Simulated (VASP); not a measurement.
# Ge₂: convergence, zero-field splitting by spin-spin coupling

Ge₂, molecule in box, 2 atoms in the cell. BLYP, spin-spin zero-field splitting; PAW potentials Ge_d (PBE set). VASP 6.6.1.

Wanted: D within 1 %.

Spin moment (muB): 2.

The series start from PRECFOCK: Accurate; Cutoff (eV): 400; Vacuum (Å): 8. Each series keeps the choices made before it, and each single choice may use up half of a tolerance. Times cover all steps of a run.

## PRECFOCK

| PRECFOCK | D (MHz) | Time (s) |
|---|---|---|
| Accurate | 2112 | 200 |
| Normal | 2112 | 176 |
| Fast | 2095 | 168 |

## Cutoff (eV)

| Cutoff (eV) | D (MHz) | Time (s) |
|---|---|---|
| 300 | 2117 | 262 |
| 350 | 2112 | 318 |
| 400 | 2112 | 200 |
| 450 | 2111 | 301 |
| 520 | 2111 | 304 |
| 700 (reference) | 2114 | 390 |

## Vacuum (Å)

| Vacuum (Å) | D (MHz) | Time (s) |
|---|---|---|
| 6 | 2509 | 107 |
| 8 | 2117 | 262 |
| 10 (reference) | 1997 | 737 |
| 12 | no result | 1155 |

## Question

The rows run from the loosest to the tightest (no order: PRECFOCK). For each series: choose the loosest value from which every tighter one stays within half of the tolerance; where there is no order, keep the first row unless others stay within half of the tolerance and take at least 30 % less time, and then take the fastest.

## Answer

- PRECFOCK: Accurate
- Cutoff (eV): 300
- Vacuum (Å): 10, the tightest run that gave a result, since the next looser one is off by more than half of the tolerance (convergence isn't shown beyond it)

## All choices together

| Input | D (MHz) | Time (s) |
|---|---|---|
| default cutoff and precision without LASPH, at the starting vacuum (naive) | no result | 229 |
| chosen settings | 1997 | 737 |
| reference settings throughout | 1996 | 722 |

The chosen settings stay within the tolerance of the reference run, but the reference itself isn't shown to be converged in: Vacuum (Å).

## The input

INCAR.step1:
```
PREC = Accurate
ENCUT = 300
EDIFF = 1E-6
NELM = 200
ALGO = Normal
ISMEAR = 0
SIGMA = 0.01
LREAL = False
LASPH = True
LMAXMIX = 4
LORBIT = 11
LWAVE = True
LCHARG = False
GGA = B5
ALDAX = 1.0
AGGAX = 1.0
AGGAC = 1.0
ALDAC = 0.0
ISYM = 0
ISPIN = 2
NUPDOWN = 2
MAGMOM = 1 1
NBANDS = 20
IBRION = 2
NSW = 40
EDIFFG = -0.01
```

INCAR.step2, as INCAR.step1 but for:
```
- EDIFF = 1E-6
- LWAVE = True
- ISYM = 0
- IBRION = 2
- NSW = 40
- EDIFFG = -0.01
+ EDIFF = 1E-7
+ LWAVE = False
+ ISYM = 3
+ LDMATRIX = True
+ ISTART = 1
+ PRECFOCK = Accurate
```

KPOINTS:
```
k-points
0
Gamma
  1 1 1
```

POSCAR.step1:
```
Ge
1.0
   10.0000000000      0.0000000000      0.0000000000
    0.0000000000     10.3000000000      0.0000000000
    0.0000000000      0.0000000000     13.0200000000
Ge
2
Direct
    0.5000000000      0.5000000000      0.4070660500
    0.5000000000      0.5000000000      0.5929339500
```

Commands (each step's output is kept before the next begins):
```
cat potpaw_PBE.64/Ge_d/POTCAR > POTCAR
cp INCAR.step1 INCAR
cp POSCAR.step1 POSCAR
mpirun -np 4 vasp_std > vasp.out
cp CONTCAR POSCAR
cp INCAR.step2 INCAR
mpirun -np 4 vasp_std > vasp.out
```

Limits: The spin-orbit part of D isn't included, and with heavy atoms it is far larger than this; images across the vacuum add a share that falls as the box grows.

The chosen input took VASP 6.6.1 737 s on 4 cores (AMD EPYC 7R43 (Zen 3)), a shared host.
